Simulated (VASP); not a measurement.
Calculation: r2SCAN meta-GGA, VASP's PBE PAW potentials (set 64) (plane waves; VASP).

Input for VASP

**KPOINTS**
```
Automatic mesh
0
Gamma
12 12 12
0 0 0
```

### INCAR
```
ALGO = Normal
EDIFF = 1E-6
EDIFFG = -0.01
ENCUT = 520
IBRION = 2
ISIF = 3
ISMEAR = 1
LASPH = .TRUE.
LCHARG = .FALSE.
LMAXMIX = 4
LMIXTAU = .TRUE.
LREAL = .FALSE.
LWAVE = .FALSE.
METAGGA = R2SCAN
NELM = 100
NSW = 60
PREC = Accurate
SIGMA = 0.1
SYSTEM = ZrN
```

### POSCAR
```
ZrN
1
    0.0000000000     2.2942650000     2.2942650000
    2.2942650000     0.0000000000     2.2942650000
    2.2942650000     2.2942650000     0.0000000000
Zr N
1 1
Direct
  0.5000000000   0.5000000000   0.5000000000
  0.0000000000   0.0000000000   0.0000000000
```

POTCAR, in this order: Zr_sv N (PBE.64 set). Program: vasp_std.

Output

**OUTCAR**
```
 ion  position               nearest neighbor table
   1  0.500  0.500  0.500-   2 2.29   2 2.29   2 2.29   2 2.29   2 2.29   2 2.29
   2  0.000  0.000  0.000-   1 2.29   1 2.29   1 2.29   1 2.29   1 2.29   1 2.29
  LATTYP: Found a face centered cubic cell.
 ALAT       =     4.5885300000
 Subroutine PRICEL returns:
 Original cell was already a primitive cell.
 Subroutine GETGRP returns: Found 48 space group operations
The static configuration has the point symmetry O_h .
The dynamic configuration has the point symmetry O_h .
 Subroutine INISYM returns: Found 48 space group operations
 Subroutine IBZKPT returns following result:
 Found     72 irreducible k-points:

 Following reciprocal coordinates:
            Coordinates               Weight
  0.000000  0.000000  0.000000      1.000000
  0.083333  0.000000  0.000000      8.000000
  0.166667  0.000000  0.000000      8.000000
  0.250000  0.000000  0.000000      8.000000
  0.333333  0.000000  0.000000      8.000000
  0.416667  0.000000  0.000000      8.000000
  0.500000  0.000000  0.000000      4.000000
  0.083333  0.083333  0.000000      6.000000
  0.166667  0.083333  0.000000     24.000000
  0.250000  0.083333  0.000000     24.000000
  0.333333  0.083333  0.000000     24.000000
  0.416667  0.083333  0.000000     24.000000
  0.500000  0.083333  0.000000     24.000000
 -0.416667  0.083333  0.000000     24.000000
 -0.333333  0.083333  0.000000     24.000000
 -0.250000  0.083333  0.000000     24.000000
 -0.166667  0.083333  0.000000     24.000000
 -0.083333  0.083333  0.000000     12.000000
  0.166667  0.166667  0.000000      6.000000
  0.250000  0.166667  0.000000     24.000000
  0.333333  0.166667  0.000000     24.000000
  0.416667  0.166667  0.000000     24.000000
  0.500000  0.166667  0.000000     24.000000
 -0.416667  0.166667  0.000000     24.000000
...
```

OSZICAR:
```
       N       E                     dE             d eps       ncg     rms          rms(c)
DAV:   1     0.964427862158E+02    0.96443E+02   -0.94713E+03  1728   0.143E+03
DAV:   2    -0.379088239758E+02   -0.13435E+03   -0.12877E+03  2080   0.372E+02
DAV:   3    -0.464899419240E+02   -0.85811E+01   -0.84530E+01  3072   0.822E+01
DAV:   4    -0.466572073153E+02   -0.16727E+00   -0.16708E+00  2112   0.895E+00
DAV:   5    -0.466593302290E+02   -0.21229E-02   -0.21227E-02  2492   0.899E-01    0.235E+01
DAV:   6    -0.350671204556E+02    0.11592E+02   -0.12781E+01  2212   0.367E+01    0.720E+00
DAV:   7    -0.361103707630E+02   -0.10433E+01   -0.77318E-01  2012   0.907E+00    0.468E+00
DAV:   8    -0.349198666100E+02    0.11905E+01   -0.79305E-01  1956   0.113E+01    0.134E+00
DAV:   9    -0.358497532528E+02   -0.92989E+00   -0.43980E-01  1916   0.783E+00    0.130E+00
DAV:  10    -0.358469391957E+02    0.28141E-02   -0.68300E-02  2036   0.213E+00    0.839E-01
DAV:  11    -0.358477598231E+02   -0.82063E-03   -0.66299E-03  2080   0.683E-01    0.465E-01
DAV:  12    -0.358457729264E+02    0.19869E-02   -0.16476E-02  2184   0.130E+00    0.110E-01
DAV:  13    -0.358464989219E+02   -0.72600E-03   -0.14918E-03  2272   0.327E-01    0.146E-01
DAV:  14    -0.358464953403E+02    0.35815E-05   -0.32904E-05  2240   0.503E-02    0.146E-01
DAV:  15    -0.358465679270E+02   -0.72587E-04   -0.64129E-04  2040   0.202E-01    0.173E-01
DAV:  16    -0.358462528993E+02    0.31503E-03   -0.13198E-04  1968   0.121E-01    0.172E-01
DAV:  17    -0.358462611640E+02   -0.82647E-05   -0.35137E-03  2108   0.406E-01    0.147E-01
DAV:  18    -0.358462811862E+02   -0.20022E-04   -0.12935E-04  1852   0.134E-01    0.965E-02
DAV:  19    -0.358462728231E+02    0.83631E-05   -0.99007E-05  2092   0.106E-01    0.224E-02
DAV:  20    -0.358462696315E+02    0.31916E-05   -0.87093E-06  2528   0.323E-02    0.981E-03
DAV:  21    -0.358462696395E+02   -0.79228E-08   -0.37697E-06  1984   0.166E-02
   1 F= -.35846270E+02 E0= -.35846517E+02  d E =-.358463E+02
       N       E                     dE             d eps       ncg     rms          rms(c)
DAV:   1    -0.358470244515E+02   -0.75482E-03   -0.34957E-02  1748   0.229E+00    0.386E-01
DAV:   2    -0.358462397316E+02    0.78472E-03   -0.23342E-03  1772   0.582E-01    0.122E-01
DAV:   3    -0.358461014960E+02    0.13824E-03   -0.86510E-04  2128   0.306E-01    0.438E-02
DAV:   4    -0.358461591767E+02   -0.57681E-04   -0.60120E-05  2116   0.928E-02    0.337E-02
DAV:   5    -0.358461699996E+02   -0.10823E-04   -0.22491E-05  2436   0.318E-02    0.147E-02
DAV:   6    -0.358461847457E+02   -0.14746E-04   -0.11645E-05  1868   0.368E-02    0.543E-03
DAV:   7    -0.358461803452E+02    0.44006E-05   -0.12197E-05  2344   0.292E-02    0.272E-03
DAV:   8    -0.358461809809E+02   -0.63577E-06   -0.16264E-07   876   0.438E-03
   2 F= -.35846181E+02 E0= -.35846427E+02  d E =0.886585E-04
       N       E                     dE             d eps       ncg     rms          rms(c)
DAV:   1    -0.358467126446E+02   -0.53230E-03   -0.18009E-02  1748   0.164E+00    0.274E-01
DAV:   2    -0.358463158741E+02    0.39677E-03   -0.12138E-03  1756   0.419E-01    0.869E-02
DAV:   3    -0.358462632274E+02    0.52647E-04   -0.44045E-04  2096   0.219E-01    0.312E-02
DAV:   4    -0.358462806892E+02   -0.17462E-04   -0.31456E-05  2100   0.672E-02    0.241E-02
DAV:   5    -0.358462866842E+02   -0.59950E-05   -0.11715E-05  2360   0.227E-02    0.107E-02
DAV:   6    -0.358462793172E+02    0.73670E-05   -0.55393E-06  1772   0.253E-02    0.388E-03
DAV:   7    -0.358462858235E+02   -0.65064E-05   -0.61820E-06  2176   0.206E-02    0.195E-03
DAV:   8    -0.358462853422E+02    0.48130E-06   -0.95991E-08   864   0.329E-03
   3 F= -.35846285E+02 E0= -.35846532E+02  d E =-.157028E-04
```

### OUTCAR
```
------------------------ aborting loop because EDIFF is reached ----------------------------------------
  FORCE on cell =-STRESS in cart. coord.  units (eV):
  Direction    XX          YY          ZZ          XY          YZ          ZX
  --------------------------------------------------------------------------------------
  Total        0.0011711      0.0011711      0.0011711      0.0000000      0.0000000     -0.0000000
  in kB        0.0777579      0.0777579      0.0777579      0.0000000      0.0000000     -0.0000000
  external PRESSURE =       0.0777579 kB  Pullay stress =       0.0000000 kB
  volume of cell :       24.13
      direct lattice vectors                 reciprocal lattice vectors
     0.000000000  2.293576890  2.293576890    -0.218000104  0.218000104  0.218000104
     2.293576890  0.000000000  2.293576890     0.218000104 -0.218000104  0.218000104
     2.293576890  2.293576890 -0.000000000     0.218000104  0.218000104 -0.218000104
 POSITION                                       TOTAL-FORCE (eV/Angst)
 -----------------------------------------------------------------------------------
      2.29358      2.29358      2.29358         0.000000      0.000000      0.000000
      0.00000      0.00000     -0.00000         0.000000     -0.000000     -0.000000
 -----------------------------------------------------------------------------------
    total drift:                                0.000000     -0.000000      0.000000
  FREE ENERGIE OF THE ION-ELECTRON SYSTEM (eV)
  ---------------------------------------------------
  free  energy   TOTEN  =       -35.8462853422 eV

  energy  without entropy=      -35.8470264346  energy(sigma->0) =      -35.84653237

 reached required accuracy - stopping structural energy minimisation
```
(Selected blocks of OUTCAR.)

**CONTCAR**
```
ZrN
   1.00000000000000
     0.0000000000000000    2.2935768897015052    2.2935768897015052
     2.2935768897015052    0.0000000000000000    2.2935768897015052
     2.2935768897015052    2.2935768897015052   -0.0000000000000000
  Zr              N
     1     1
Direct
     0.5000000000000000    0.5000000000000000    0.5000000000000000
     0.0000000000000000    0.0000000000000000    0.0000000000000000
```

The structure comes from a computed database's ZrN entry (Fm-3m); how it stands against other phases isn't given here. This run relaxes it. Symmetry was kept, so distortions that lower it aren't found. The electron count is odd and the run is not spin-polarised, which forces a metal.
